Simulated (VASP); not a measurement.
These are PBE GGA, VASP's PBE PAW potentials (set 64) (plane waves; VASP) values and carry that method's errors.

Input for VASP

**INCAR**
```
# general
SYSTEM =Nb16HO
PREC   =Normal
ENCUT  =400
LREAL  =.FALSE.   # projection in real space or not
LASPH  =.TRUE.   # aspherical one-centre terms

# electronic loop
EDIFF  =1E-6
NELM   =100
NELMIN =4
ALGO   =Normal   # blocked Davidson
LMAXMIX=4   # l cut-off of mixed one-centre charges

# smearing
ISMEAR =1   # Methfessel-Paxton
SIGMA  =0.1   # width (eV)

# functional
GGA    =PE

# output
LWAVE  =.FALSE.
LCHARG =.FALSE.
LORBIT =11   # lm-projected
LVHAR  =.TRUE.

# other
LDIPOL =.TRUE.
IDIPOL =3
DIPOL  =0.5 0.5 0.5
```

POSCAR:
```
Nb16HO
1
    6.6172211839     0.0000000000     0.0000000000
    3.3086105920     4.6790822166     0.0000000000
    0.0000000000     0.0000000000    21.0551526077
Nb O H
16 1 1
Direct
  0.7502813658   0.4994372684   0.3353717617
  0.2497186342   0.5005627316   0.3353717617
  0.7495304753   0.0000000000   0.3355421715
  0.2504695247   0.0000000000   0.3355421715
  0.0000000000   0.0000000000   0.4427539833
  0.5000000000   0.0000000000   0.4423041151
  0.0000000000   0.5000000000   0.4424780011
  0.5000000000   0.5000000000   0.4424780011
  0.7518187873   0.4963624254   0.5577460414
  0.2481812127   0.5036375746   0.5577460414
  0.7473221826   0.0000000000   0.5571366804
  0.2526778174   0.0000000000   0.5571366804
  0.0000000000   0.0000000000   0.6809994377
  0.5000000000   0.0000000000   0.6616922593
  0.0000000000   0.5000000000   0.6640680268
  0.5000000000   0.5000000000   0.6640680268
  0.0000000000   0.0000000000   0.7708134498
  0.0000000000   0.0000000000   0.8158053891
```

File KPOINTS:
```
Regular mesh
0
gamma
  5 6 1
0 0 0
```

POTCAR, in this order: Nb_sv O H (PBE.64 set). Program: vasp_std. Read from the step before: WAVECAR.

Output

OSZICAR:
```
       N       E                     dE             d eps       ncg     rms          rms(c)
DAV:   1    -0.166995383150E+03   -0.16700E+03   -0.15435E-03  5784   0.125E-01    0.957E-02
DAV:   2    -0.167068962064E+03   -0.73579E-01   -0.27845E-01  7408   0.165E+00    0.120E+00
DAV:   3    -0.166994351812E+03    0.74610E-01   -0.22907E-01  7208   0.146E+00    0.357E-02
DAV:   4    -0.166994875538E+03   -0.52373E-03   -0.41253E-03  5888   0.981E-02    0.167E-02
DAV:   5    -0.166994902573E+03   -0.27035E-04   -0.21506E-04  6120   0.391E-02    0.981E-03
DAV:   6    -0.166994902932E+03   -0.35904E-06   -0.22052E-05  5216   0.165E-02    0.930E-03
DAV:   7    -0.166994901998E+03    0.93309E-06   -0.20780E-06  3464   0.609E-03
   1 F= -.16699490E+03 E0= -.16699387E+03  d E =-.309332E-02
```

OUTCAR:
```
------------------------ aborting loop because EDIFF is reached ----------------------------------------
  FORCE on cell =-STRESS in cart. coord.  units (eV):
  Direction    XX          YY          ZZ          XY          YZ          ZX
  --------------------------------------------------------------------------------------
  Total      -12.1586809    -16.3529417     -6.7985979     -0.0000000      0.0000000      0.0000000
  in kB      -29.8814950    -40.1894210    -16.7084137     -0.0000000      0.0000000      0.0000000
  external PRESSURE =     -28.9264432 kB  Pullay stress =       0.0000000 kB
  volume of cell :      651.92
      direct lattice vectors                 reciprocal lattice vectors
     6.617221184  0.000000000  0.000000000     0.151120836 -0.106858563  0.000000000
     3.308610592  4.679082217  0.000000000     0.000000000  0.213717125  0.000000000
     0.000000000  0.000000000 21.055152608     0.000000000  0.000000000  0.047494313
 POSITION                                       TOTAL-FORCE (eV/Angst)
 -----------------------------------------------------------------------------------
      6.61722      2.33691      7.06130        -0.000000     -0.066708      0.141949
      3.30861      2.34217      7.06130         0.000000      0.066708      0.141949
      4.95981      0.00000      7.06489        -0.040069      0.000000      0.178187
      1.65741      0.00000      7.06489         0.040069      0.000000      0.178187
      0.00000      0.00000      9.32225         0.000000      0.000000      0.202049
      3.30861      0.00000      9.31278         0.000000      0.000000     -0.051707
      1.65431      2.33954      9.31644         0.000000      0.000000      0.111024
      4.96292      2.33954      9.31644         0.000000      0.000000      0.111024
      6.61722      2.32252     11.74343        -0.000000     -0.066387     -0.054199
      3.30861      2.35656     11.74343         0.000000      0.066387     -0.054199
      4.94520      0.00000     11.73060        -0.042127      0.000000      0.110972
      1.67203      0.00000     11.73060         0.042127      0.000000      0.110972
      0.00000      0.00000     14.33855         0.000000      0.000000     -0.423670
      3.30861      0.00000     13.93203         0.000000      0.000000     -0.331661
      1.65431      2.33954     13.98205         0.000000      0.000000     -0.403706
      4.96292      2.33954     13.98205         0.000000      0.000000     -0.403706
      0.00000      0.00000     16.22959         0.000000      0.000000     -0.522236
      0.00000      0.00000     17.17691         0.000000      0.000000      0.958768
 -----------------------------------------------------------------------------------
    total drift:                               -0.000289     -0.000398     -0.004828
  FREE ENERGIE OF THE ION-ELECTRON SYSTEM (eV)
  ---------------------------------------------------
  free  energy   TOTEN  =      -166.9949019985 eV

  energy  without entropy=     -166.9918086750  energy(sigma->0) =     -166.99387089

 total charge

# of ion       s       p       d       tot
------------------------------------------
    1        2.219   5.951   2.550  10.720
    2        2.219   5.951   2.550  10.720
    3        2.218   5.951   2.555  10.723
    4        2.218   5.951   2.555  10.723
    5        2.218   6.005   2.483  10.706
    6        2.219   6.002   2.505  10.726
    7        2.218   6.003   2.492  10.713
    8        2.218   6.003   2.492  10.713
    9        2.217   6.002   2.498  10.718
   10        2.217   6.002   2.498  10.718
   11        2.214   6.001   2.478  10.692
   12        2.214   6.001   2.478  10.692
   13        2.212   6.000   2.427  10.640
   14        2.219   5.950   2.590  10.760
   15        2.216   5.958   2.541  10.715
   16        2.216   5.958   2.541  10.715
   17        1.586   3.591   0.000   5.176
   18        0.638   0.135   0.000   0.773
--------------------------------------------------
tot         37.693  99.416  40.236 177.345
```
(Selected blocks of OUTCAR.)

This is a single-point run: the electronic loop converged, but the atoms were held fixed and aren't relaxed, with forces up to 0.96 eV/Å.  The stress is averaged over a cell that includes the vacuum, so it isn't the pressure in the metal.

The cell is a thin slab with vacuum, built from Nb (bcc): (110) face, OH adsorbed upright on top of an Nb atom.
